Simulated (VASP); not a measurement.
VASP runs on Re (space group P6_3/mmc) share one base input (PBE GGA, plane waves, VASP's PBE PAW potentials (set 64)) and change the settings named in each case.

File POSCAR:
```
Re
1
    2.7462590000     0.0000000000     0.0000000000
   -1.3731300000     2.3783310000     0.0000000000
    0.0000000000     0.0000000000     4.4427120000
Re
2
Direct
  0.3333330000   0.6666670000   0.2500000000
  0.6666670000   0.3333330000   0.7500000000
```

**KPOINTS**
```
Automatic mesh
0
Gamma
14 14 8
0 0 0
```

### INCAR
```
# general
SYSTEM  = Re
PREC    = Accurate
ENCUT   = 300
LREAL   = F   # projection in real space or not
LASPH   = T

# electronic loop
EDIFF   = 1E-6   # SCF stop (eV)
NELM    = 100
ALGO    = Normal
LMAXMIX = 6   # l cut-off of mixed one-centre charges

# smearing
ISMEAR  = 0
SIGMA   = 0.136

# functional
GGA     = PE   # PBE

# ions
ISIF    = 2

# output
LWAVE   = F
LCHARG  = F
```

POTCAR, in this order: Re (PBE.64 set). Program: vasp_std.

```
change                                                                                                                              E(σ→0) (eV/atom)  pressure (GPa)  −TS (eV)
----------------------------------------------------------------------------------------------------------------------------------  ----------------  --------------  --------
base run                                                                                                                                    -12.3954            9.49   -0.0135
GGA = PS                                                                                                                                    -13.3567             [?]       [?]
GGA_COMPAT = .FALSE., LNONCOLLINEAR = .TRUE., LSORBIT = .TRUE., MAGMOM = 0.0 0.0 0.0 0.0 0.0 0.0, program vasp_ncl (not converged)          -12.7307           10.02   -0.0123
KPOINTS 4×4×3 Γ-centred mesh                                                                                                                -12.4772            8.56   -0.0153
```

Fill in the missing entries.

- GGA = PS, pressure (GPa): -0.46
- GGA = PS, −TS (eV): -0.0134

Energies of different potentials or functionals have different zeros.  Unless said otherwise, spin-orbit coupling is left out, though it shifts the bands of the heavy elements here. At 300 eV the pressure can carry a Pulay error.

Left out are runs that ran out of time, are held back, or changed the cell or the kind of run, fixed moments of cells without a moment, rows past the twelfth, gaps on odd meshes, pressures of charged cells and columns that move by less than the noise.

The structure comes from a computed database's Re entry; how it stands against other phases isn't given here. The cell was not relaxed at this level, its lattice was scaled by up to 2.5 %.
